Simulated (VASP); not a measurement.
Set up this calculation in VASP 6.6.1, as the native input.

```
Task                   : relaxation of cell and atoms
Functional             : PBEsol
Potentials or basis    : VASP PAW PBE potentials, release 64 (Yb, Ag)
Cutoff                 : 600 eV
k mesh                 : 8 × 8 × 8, shifted
Occupations            : gaussian, width 0.05 eV
Spin                   : no spin polarisation
Dipole correction      : no
Further INCAR settings : ALGO = Normal; EDIFF = 1e-07; IBRION = 2; EDIFFG = -0.005; NSW = 100; ISIF = 3
```

The structure of YbAg lies in POSCAR:

```
YbAg
1.0
    3.5826533032      0.0000000000      0.0000000000
    0.0000000000      3.5826533032      0.0000000000
    0.0000000000      0.0000000000      3.5826533032
Yb Ag
1 1
Direct
    0.0000000000      0.0000000000      0.0000000000
    0.5000000000      0.5000000000      0.5000000000
```

These files were run (other wordings do the same):

INCAR

```
  PREC = Accurate
  ENCUT = 600
  EDIFF = 1E-7
  ISMEAR = 0
  SIGMA = 0.05
  LREAL = False
  LASPH = True
  NELM = 200
  ALGO = Normal
  ISIF = 3
  LWAVE = False
  LCHARG = False
  GGA = PS
  IBRION = 2
  NSW = 100
  EDIFFG = -0.005
  GGA_COMPAT = False
  NELMIN = 4
  LMAXMIX = 6
```

KPOINTS

```
Automatic mesh
0
Gamma
  8 8 8
  0.5 0.5 0.5
```

Potentials or basis: VASP PAW PBE potentials, release 64 (Yb, Ag).

Run with:

```sh
$ cat potpaw_PBE.64/Yb/POTCAR potpaw_PBE.64/Ag/POTCAR > POTCAR
$ mpirun -np 1 vasp_std > vasp.out
```

Results of the run:

| Quantity | Value |
| --- | --- |
| Relaxed volume | 22.76 Å³/atom |
| Relaxed cell | a = 3.570 Å, b = 3.570 Å, c = 3.570 Å, α = 90.00°, β = 90.00°, γ = 90.00° |
| Space group after relaxing (to 0.1 Å) | Pm-3m (No. 221) |
| Energy gained by relaxing | 0.6 meV/atom |
| Ionic steps | 15 |
| Pressure after relaxing | 0.0 GPa |
| Band gap on the k mesh | zero (an odd number of electrons rules out a gap without spin polarisation) |

Caveat: the PAW data sets were made with another functional, which shifts forces and pressure a little; spin-orbit coupling is left out, which moves the levels of the heavy elements.

It took 11 min on 1 thread of Intel Xeon 8481C (shared host), peak memory 0.2 GiB.
